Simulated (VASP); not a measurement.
These are PBEsol GGA, VASP's PBE PAW potentials (set 64) (plane waves; VASP) values and carry that method's errors.

VASP ran on this input.

**POSCAR**
```
Ge
1
    0.0000000000     2.8033396232     2.8033396232
    2.8033396232     0.0000000000     2.8033396232
    2.8033396232     2.8033396232     0.0000000000
Ge
2
Direct
  0.0000000000   0.0000000000   0.0000000000
  0.2500000000   0.2500000000   0.2500000000
```

### KPOINTS
```
Automatic mesh
0
Gamma
13 13 13
0 0 0
```

### KPOINTS_OPT
```
k-points along high-symmetry lines
16
Line-mode
Reciprocal
  0.000000   0.000000   0.000000 ! GAMMA
  0.500000   0.000000   0.500000 ! X

  0.500000   0.000000   0.500000 ! X
  0.625000   0.250000   0.625000 ! U

  0.375000   0.375000   0.750000 ! K
  0.000000   0.000000   0.000000 ! GAMMA

  0.000000   0.000000   0.000000 ! GAMMA
  0.500000   0.500000   0.500000 ! L

  0.500000   0.500000   0.500000 ! L
  0.500000   0.250000   0.750000 ! W

  0.500000   0.250000   0.750000 ! W
  0.500000   0.000000   0.500000 ! X
```

### INCAR
```
SYSTEM=Ge
PREC=Accurate; ENCUT=400; LREAL=.False.
LASPH=.True.
EDIFF=1E-7; NELM=100; ALGO=Normal
LMAXMIX=4
ISMEAR=0; SIGMA=0.05
GGA=PS
ISIF=2
LWAVE=.True.; LCHARG=.False.; LORBIT=11
```

POTCAR, in this order: Ge_d (PBE.64 set). Program: vasp_std.

The resulting files:

File OUTCAR:
```
 ion  position               nearest neighbor table
   1  0.000  0.000  0.000-   2 2.43   2 2.43   2 2.43   2 2.43
   2  0.250  0.250  0.250-   1 2.43   1 2.43   1 2.43   1 2.43
  LATTYP: Found a face centered cubic cell.
 ALAT       =     5.6066792464
 Subroutine PRICEL returns:
 Original cell was already a primitive cell.
 Subroutine GETGRP returns: Found 48 space group operations
The static configuration has the point symmetry T_d .
 The point group associated with its full space group is O_h .
The dynamic configuration has the point symmetry T_d .
 Subroutine INISYM returns: Found 48 space group operations
 Subroutine IBZKPT returns following result:
 Found     84 irreducible k-points:

 Following reciprocal coordinates:
            Coordinates               Weight
  0.000000  0.000000  0.000000      1.000000
  0.076923  0.000000  0.000000      8.000000
  0.153846  0.000000  0.000000      8.000000
  0.230769  0.000000  0.000000      8.000000
  0.307692  0.000000  0.000000      8.000000
  0.384615  0.000000  0.000000      8.000000
  0.461538  0.000000  0.000000      8.000000
  0.076923  0.076923  0.000000      6.000000
  0.153846  0.076923  0.000000     24.000000
  0.230769  0.076923  0.000000     24.000000
  0.307692  0.076923  0.000000     24.000000
  0.384615  0.076923  0.000000     24.000000
  0.461538  0.076923  0.000000     24.000000
 -0.461538  0.076923  0.000000     24.000000
 -0.384615  0.076923  0.000000     24.000000
 -0.307692  0.076923  0.000000     24.000000
 -0.230769  0.076923  0.000000     24.000000
 -0.153846  0.076923  0.000000     24.000000
 -0.076923  0.076923  0.000000     12.000000
  0.153846  0.153846  0.000000      6.000000
  0.230769  0.153846  0.000000     24.000000
  0.307692  0.153846  0.000000     24.000000
  0.384615  0.153846  0.000000     24.000000
...
```

OSZICAR:
```
       N       E                     dE             d eps       ncg     rms          rms(c)
DAV:   1     0.148621329064E+03    0.14862E+03   -0.13512E+04  3094   0.373E+03
DAV:   2     0.874028090905E+01   -0.13988E+03   -0.13740E+03  3034   0.482E+02
DAV:   3    -0.947251690219E+01   -0.18213E+02   -0.18066E+02  3326   0.137E+02
DAV:   4    -0.100149246409E+02   -0.54241E+00   -0.54174E+00  3448   0.275E+01
DAV:   5    -0.100237600447E+02   -0.88354E-02   -0.88345E-02  3454   0.357E+00    0.339E+00
DAV:   6    -0.991542235332E+01    0.10834E+00   -0.40528E-02  3544   0.258E+00    0.195E+00
DAV:   7    -0.985985457168E+01    0.55568E-01   -0.80983E-02  3126   0.283E+00    0.162E-01
DAV:   8    -0.986092292293E+01   -0.10684E-02   -0.77640E-03  3494   0.138E+00    0.494E-02
DAV:   9    -0.986102923387E+01   -0.10631E-03   -0.29709E-04  3638   0.294E-01    0.145E-02
DAV:  10    -0.986103551701E+01   -0.62831E-05   -0.19020E-05  3406   0.514E-02    0.548E-03
DAV:  11    -0.986103700708E+01   -0.14901E-05   -0.21118E-06  3328   0.113E-02    0.953E-04
DAV:  12    -0.986103689388E+01    0.11321E-06   -0.20228E-07  2740   0.947E-03    0.406E-04
DAV:  13    -0.986103683966E+01    0.54220E-07   -0.12878E-08  1632   0.130E-03
   1 F= -.98610368E+01 E0= -.98610364E+01  d E =-.973918E-06
       N       E                     dE             ncg
       N       E                     dE             ncg
```

OUTCAR:
```
------------------------ aborting loop because EDIFF is reached ----------------------------------------
  FORCE on cell =-STRESS in cart. coord.  units (eV):
  Direction    XX          YY          ZZ          XY          YZ          ZX
  --------------------------------------------------------------------------------------
  Total        0.6115599      0.6115599      0.6115599      0.0000000      0.0000000      0.0000000
  in kB       22.2378317     22.2378317     22.2378317      0.0000000      0.0000000      0.0000000
  external PRESSURE =      22.2378317 kB  Pullay stress =       0.0000000 kB
  volume of cell :       44.06
      direct lattice vectors                 reciprocal lattice vectors
     0.000000000  2.803339623  2.803339623    -0.178358696  0.178358696  0.178358696
     2.803339623  0.000000000  2.803339623     0.178358696 -0.178358696  0.178358696
     2.803339623  2.803339623  0.000000000     0.178358696  0.178358696 -0.178358696
 POSITION                                       TOTAL-FORCE (eV/Angst)
 -----------------------------------------------------------------------------------
      0.00000      0.00000      0.00000         0.000000      0.000000      0.000000
      1.40167      1.40167      1.40167        -0.000000     -0.000000     -0.000000
 -----------------------------------------------------------------------------------
    total drift:                                0.000000      0.000000      0.000000
  FREE ENERGIE OF THE ION-ELECTRON SYSTEM (eV)
  ---------------------------------------------------
  free  energy   TOTEN  =        -9.8610368397 eV

  energy  without entropy=       -9.8610358657  energy(sigma->0) =       -9.86103635

 total charge

# of ion       s       p       d       tot
------------------------------------------
    1        1.126   1.288  10.028  12.442
    2        1.126   1.288  10.028  12.442
--------------------------------------------------
tot          2.252   2.576  20.056  24.884
```
(Selected blocks of OUTCAR.)

File OUTCAR:
```
 val. band max:        5.1285695988   @ k =   0.0000   0.0000   0.0000

 cond. band min:       5.3489530590   @ k =   0.4615   0.0000   0.0000


 Fermi energy:         5.2335969130

 k-point     1 :       0.0000    0.0000    0.0000
  band No.  band energies     occupation
      1     -19.6686      2.00000
      2     -19.6686      2.00000
      3     -19.6686      2.00000
      4     -19.6296      2.00000
      5     -19.6296      2.00000
      6     -19.4025      2.00000
      7     -19.4025      2.00000
      8     -19.4025      2.00000
      9     -19.3864      2.00000
     10     -19.3864      2.00000
     11      -7.8795      2.00000
     12       5.1286      1.99703
     13       5.1286      1.99703
     14       5.1286      1.99703
     15       5.3724      0.00009
     16       7.6724      0.00000
     17       7.6724      0.00000
     18       7.6724      0.00000

 k-point     2 :       0.0769    0.0000    0.0000
  band No.  band energies     occupation
      1     -19.6725      2.00000
      2     -19.6725      2.00000
      3     -19.6673      2.00000
      4     -19.6241      2.00000
      5     -19.6241      2.00000
      6     -19.4086      2.00000
      7     -19.4086      2.00000
      8     -19.4038      2.00000
      9     -19.3809      2.00000
     10     -19.3809      2.00000
     11      -7.8051      2.00000
     12       3.7668      2.00000
     13       4.9772      2.00000
     14       4.9773      2.00000
     15       6.1854      0.00000
     16       7.8731      0.00000
     17       7.8731      0.00000
     18       8.0244      0.00000

 k-point     3 :       0.1538    0.0000    0.0000
  band No.  band energies     occupation
      1     -19.6800      2.00000
      2     -19.6800      2.00000
      3     -19.6645      2.00000
      4     -19.6127      2.00000
      5     -19.6127      2.00000
      6     -19.4185      2.00000
      7     -19.4185      2.00000
      8     -19.4074      2.00000
      9     -19.3730      2.00000
...
```

The compound is Ge in the diamond structure. This cell is one point of a volume scan, at 0.97 of the reference volume.
